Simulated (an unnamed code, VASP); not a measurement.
# Cross-check of Ti between VASP and the unnamed code

Aim: how closely do two programs agree when they are given the same cell, functional and k mesh? The two relaxations start from unlike cells of this crystal (the structure described is the unnamed code's start), so only their ends are compared.

Program: the unnamed code. Level of theory: plane waves, with VASP 6.6.1 beside it; PBEsol. Results are calculated unless marked as measured.

### 1. Starting point

The structure is hexagonal, space group P6_3/mmc (No. 194). Conventional cell: a = 2.953 Å, b = 2.953 Å, c = 4.671 Å, α = 90.00°, β = 90.00°, γ = 120.00°. Nearest to Ti lie 12 Ti at 2.89 to 2.95 Å.

### 2. The unnamed code: relaxation of cell and atoms, PBEsol

The unnamed code runs on its PAW soft_1 files.

The relaxed volume is the usual yardstick between codes: in a stiff, nearly cubic crystal its relative difference is about their pressure difference at one cell divided by the bulk modulus.

Input file input.yaml:

```yaml
crystal:
  lattice:
    - [5.90592551, 0.0, 0.0]
    - [-2.95296276, 5.11468153, 0.0]
    - [0.0, 0.0, 4.67061367]
  atoms:
    - { symbol: Ti, position: [0.16666667, 0.33333333, 0.75] }
    - { symbol: Ti, position: [0.33333333, 0.16666667, 0.25] }
    - { symbol: Ti, position: [0.16666667, 0.83333333, 0.75] }
    - { symbol: Ti, position: [0.33333333, 0.66666667, 0.25] }
    - { symbol: Ti, position: [0.66666667, 0.33333333, 0.75] }
    - { symbol: Ti, position: [0.83333333, 0.16666667, 0.25] }
    - { symbol: Ti, position: [0.66666667, 0.83333333, 0.75] }
    - { symbol: Ti, position: [0.83333333, 0.66666667, 0.25] }
kpoints:
  mp_grid: { grid: [7, 7, 8] }
scf:
  occupations: { method: fermi_dirac, width: 0.05 }
hamiltonian:
  xc: pbesol
  pseudopotentials: { kind: paw, paw: { folder: soft_1 }, xc_functional: pbe }
basis:
  ecutwfc: 600
output:
  forces: true
  stress: true
  write_density: true
  write_potential: true
  elf: true
  volumetric_format: npy
relax:
  f_tol: 0.005
  max_steps: 70
  cell: { stress_tol: 0.02, p_target: 0 }
```

The run is started by

```sh
dft run input.yaml --threads 4 --pin off --max-ram 10240MiB --backend cpu --events-out ev --progress --plain --runs-dir out
```

Numbers of over 12 decimals in the logs are rounded to 6 here.

Log:

```text
Engine: dft, aarch64-unknown-linux-gnu
Pseudopotentials: kind: paw
Pseudopotential: Ti, paw, valence charge 12, recommended cutoff 420 eV (normal), soft_1/Ti.paw
Functional definition: PBEsol
  exchange = pbesol_x
  correlation = pbesol_c
Crystal: 8 atoms, lattice volume = 141.085 Å³
Basis set: ecut = 600 eV, 4741 PW (Γ), exchange–correlation on 96×96×80 points (8 copies of the dense FFT grid, shifted against one another)
Bands: 58, of which v1, the nominal top of the filled ones, is band 48 counted from 1 (47 counted from 0)
Symmetry: 96 space group operations
Space group: P63/mmc (ITA 194), of the structure as read, at distance tolerance 5.2e-5 Å
k-points: 40 of 392
Non-local potential: Ti, projectors of the file, l = 0: 3, l = 1: 2, l = 2: 3, l = 3: 1
PAW form: soft (Blöchl's): semilocal exchange-correlation on the pseudo side does not see the compensation charge
PAW frozen core: Ti, regenerated for the run's functional, and the local potential with it (the file was generated under x = pbe(κ = 0.804, μ = 0.219515), c = pbe(β = 0.066725))
PAW one-centre angular grid: Ti, 590 points (default); XC on 64 Gauss nodes
Initial density: superposition of atomic densities (chi_scale 0.1, normalization cell)
Initial wavefunctions: pseudopotential atomic-orbital guess
Functional: x = pbesol(κ = 0.804, μ = 0.123457), c = pbesol(β = 0.046)
SCF iter   1: F=—  HF=-19793.068163 eV  |F-HF|=—  |Δ(HF+E_count)|=         —  Δρ=6.36e-2  dr2=5.95e0  ethr=3.10e-3  ⟨swp⟩=6.3  Hψ=8022  notcnv=0
preconditioner: auto → Kerker (q_TF=auto, 2.559 Å⁻¹)  [metal: Δε(μ)=0.037 eV  Ē_g=2.628 eV  σ=0.050 eV  W_gap=0.18  n_scr=44 (ndim 8)  ℏωp=17.7 eV  f_vac=0.000  D(μ)=6.93/eV (n_scr^D=70)]
SCF iter   2: F=—  HF=-19791.489331 eV  |F-HF|=—  |Δ(HF+E_count)|=    1.58e0  Δρ=2.79e-2  dr2=1.24e0  ethr=3.10e-3  ⟨swp⟩=3.8  Hψ=5048  notcnv=0
SCF iter   3: F=—  HF=-19791.112972 eV  |F-HF|=—  |Δ(HF+E_count)|=   3.76e-1  Δρ=5.61e-3  dr2=3.35e-2  ethr=1.29e-3  ⟨swp⟩=2.4  Hψ=3379  notcnv=0  defer=1
SCF iter   4: F=—  HF=-19791.111539 eV  |F-HF|=—  |Δ(HF+E_count)|=   1.43e-3  Δρ=9.10e-4  dr2=8.36e-4  ethr=3.49e-5  ⟨swp⟩=2.5  Hψ=3480  notcnv=0
SCF iter   5: F=—  HF=-19791.111474 eV  |F-HF|=—  |Δ(HF+E_count)|=   6.49e-5  Δρ=1.37e-4  dr2=2.16e-5  ethr=8.71e-7  ⟨swp⟩=2.6  Hψ=3414  notcnv=0
SCF iter   6: F=—  HF=-19791.111543 eV  |F-HF|=—  |Δ(HF+E_count)|=   6.91e-5  Δρ=4.73e-5  dr2=2.18e-6  ethr=2.25e-8  ⟨swp⟩=2.1  Hψ=4194  notcnv=0
SCF iter   7: F=-19791.111542 eV  HF=-19791.111542 eV  |F-HF|=2.07e-8  |Δ(HF+E_count)|=   6.57e-7  Δρ=6.82e-6  dr2=7.07e-8  ethr=1.04e-10  ⟨swp⟩=5.8  Hψ=14029  notcnv=0
SCF 1 converged in 7 iterations: F = -19791.111542 eV  dr2 = 7.07e-8
  greatest PAW one-centre occupation: 0.999 electrons in one spin orbital (limit 2), on the Ti atom at site 7 (counted from 0), in its partial waves of l = 0
relax step   1: F+E_penalty+E_count = -19791.11154246 eV  Δ(F+E_penalty+E_count) = +0.000e0 eV  max|allowed force component| = 5.291e-17 eV/Å  Δτ_max = 0.0000 Å  P = -5.781 GPa  Ω = 141.085 Å³  (7 SCF iters, dr2 threshold 1.00e-7 eV, accepted)
[...]
relax step   7: F+E_penalty+E_count = -19791.24852956 eV  Δ(F+E_penalty+E_count) = -2.437e-6 eV  max|allowed force component| = 8.038e-17 eV/Å  Δτ_max = 0.0000 Å  P = -0.000 GPa  Ω = 133.792 Å³  energy of the carried Pulay correction = -2.209e-7 eV  (7 SCF iters, accepted)
[...]
relax step   8: F+E_penalty+E_count = -19791.24852931 eV  Δ(F+E_penalty+E_count) = +2.535e-7 eV  max|allowed force component| = 8.746e-17 eV/Å  Δτ_max = 0.0000 Å  P = -0.000 GPa  Ω = 133.792 Å³  stress off target by 7.77e-4 GPa  SCF on the basis re-selected at this cell (its energy is not comparable with the rows above)  (8 SCF iters)
basis re-selected at this cell: Δ(F+E_penalty+E_count) = +2.535e-7 eV, ΔP = -0.000 GPa vs the last step (what re-selecting the basis moved, of the pressure what is left beyond the Pulay correction that the steps carried, after the strain that the cell walked since its last selection, with what the two solves' SCF thresholds leave and, on support functions, any second-order correction that the steps lacked; it is no m [...]
SCF converged after 8 iterations
Free energy (F): -19791.248529 eV
Harris-Foulkes:  -19791.248529 eV  (|F-HF|=3.64e-12)
Internal energy: -19791.185255 eV  (E = F + TS)
E sigma→0 (E₀):  -19791.216892 eV
Entropy (-TS):   -0.063274 eV (-7.909 meV/atom)
Fermi energy:    13.763372 eV
--- Per-component energies (eV) ---
  E_band       = -1209.804510
  E_kinetic    = 2254.194949
  E_local      = -6820.217080  (includes V_loc(G=0)·N_el)
  E_nonlocal   = 495.532931
  E_hartree    = 2706.750265
  E_xc         = -923.380351
  E_vxc        = -1161.714632  (∫ρ·V_xc dr)
  E_paw        = -8139.241043  (= ΣΔE_a)
  E_vpaw       = -1391.101055  (= ΣTr[D̂ρ^β])
  E_aug_tail   = -0.000131  (compensation charges beyond the density's cutoff)
  E_ewald      = -9365.939871
  E_core_change = 1.115076  (= ΣΔE_core)
  E_smearing   = -0.063274  (= −TS)
  E_closure    = -0.000000  (closes the sum)
  Σ components = -19791.248529   (vs F -19791.248529, Δ=0.00e0)
--- Forces (eV/Å), atoms counted from 1 ---
  atom   1  Ti     0.00000000    -0.00000000    -0.00000000
  atom   2  Ti     0.00000000     0.00000000     0.00000000
  atom   3  Ti     0.00000000    -0.00000000    -0.00000000
  atom   4  Ti     0.00000000     0.00000000     0.00000000
  atom   5  Ti    -0.00000000    -0.00000000    -0.00000000
  atom   6  Ti     0.00000000     0.00000000     0.00000000
  atom   7  Ti    -0.00000000    -0.00000000    -0.00000000
  atom   8  Ti     0.00000000     0.00000000     0.00000000
  max |Σ_I F_I| component: 5.44e-17 eV/Å
--- Stress (GPa, compression-positive) ---
        0.000237      -0.000000      -0.000000
        0.000000       0.000237      -0.000000
       -0.000000      -0.000000      -0.000777
  P = ⅓ Tr σ = -0.0001 GPa (-0.001 kbar)
--- Band table (eV; the first three rows and the last of 40) ---
  k-point 0: bands = [... 44 lower, 13.1732, 13.1732, 14.2350, 14.2350, 14.2350, 14.4248, 14.4248, 14.4248, ... 6 higher]
  k-point 1: bands = [... 44 lower, 12.9463, 12.9463, 14.3252, 14.3252, 14.3252, 14.4109, 14.4905, 14.4905, ... 6 higher]
  k-point 2: bands = [... 44 lower, 12.6697, 12.6697, 13.9768, 14.3964, 14.3964, 14.4051, 14.5904, 14.5904, ... 6 higher]
  k-point 39: bands = [... 44 lower, 13.1570, 13.1570, 13.2266, 13.2266, 13.5552, 13.5552, 13.9249, 13.9249, ... 6 higher]
--- Relaxed structure (6 steps of the walk, 5 accepted, 2 SCFs on fresh bases) ---
  F+E_penalty+E_count = -19791.24852931 eV   max|allowed force component| = 8.746e-17 eV/Å   (the final SCF, on the basis selected at the relaxed cell)
  cell:  # Å, volume = 133.7922 Å³
    - [5.801811, 2.835861088707849e-9, 0]
    - [-2.900905, 5.024515, 0]
    - [0, 0, 4.589583]
  atoms:
    - { symbol: Ti, position: [0.166667, 0.333333, 0.75] }
    - { symbol: Ti, position: [0.333333, 0.166667, 0.250000] }
    - { symbol: Ti, position: [0.166667, 0.833333, 0.75] }
    - { symbol: Ti, position: [0.333333, 0.666667, 0.250000] }
    - { symbol: Ti, position: [0.666667, 0.333333, 0.75] }
    - { symbol: Ti, position: [0.833333, 0.166667, 0.250000] }
    - { symbol: Ti, position: [0.666667, 0.833333, 0.75] }
    - { symbol: Ti, position: [0.833333, 0.666667, 0.250000] }
```

Together with any earlier pass of the relaxation (not shown), it took 92 s on 4 threads of Arm Neoverse V1, shared host.

In the SCF lines HF is the Harris–Foulkes energy and dr2 the Hartree energy of the density residual, in eV; the loop may stop once dr2 is under the threshold and the program's other checks hold. Hψ counts applications of the Hamiltonian.

(Part 1 of 2 ends here.)

[Lines on the potential files, build, host, timing and source positions are cut from VASP's logs without a mark.]

[Logs are printed without paths, hosts, clocks, repeated set-up lines and the standing remarks that a program may print on its own settings, such as how far it seeks lower states.]

[Hosts, paths, dates, database ids (printed as entryN), source tags and the programs' standing remarks are cut or masked in the printed files.]

[VASP runs that did not converge can be left out without a line of their own.]
